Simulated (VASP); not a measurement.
Given:

```
TlCl
1.0
    3.89326     0.00000     0.00000
    0.00000     3.89326     0.00000
    0.00000     0.00000     3.89326
Tl Cl
1 1
Direct
  0.00000   0.03853   0.00000
  0.50000   0.50000   0.50000
```

These are PBE GGA, VASP's PBE PAW potentials (set 64) (plane waves; VASP) values and carry that method's errors. Run with 480 eV cut-off, 6×6×6 Γ-centred mesh, Gaussian smearing of 0.050 eV, potentials Tl_d Cl.

What does the run give for the energy per atom (σ→0)?

The energy per atom (σ→0) is -3.007 eV/atom.

The absolute energy has meaning only against runs of the same code, potentials and settings.

The compound is TlCl in the CsCl type structure. This cell was strained or had an atom moved on purpose.
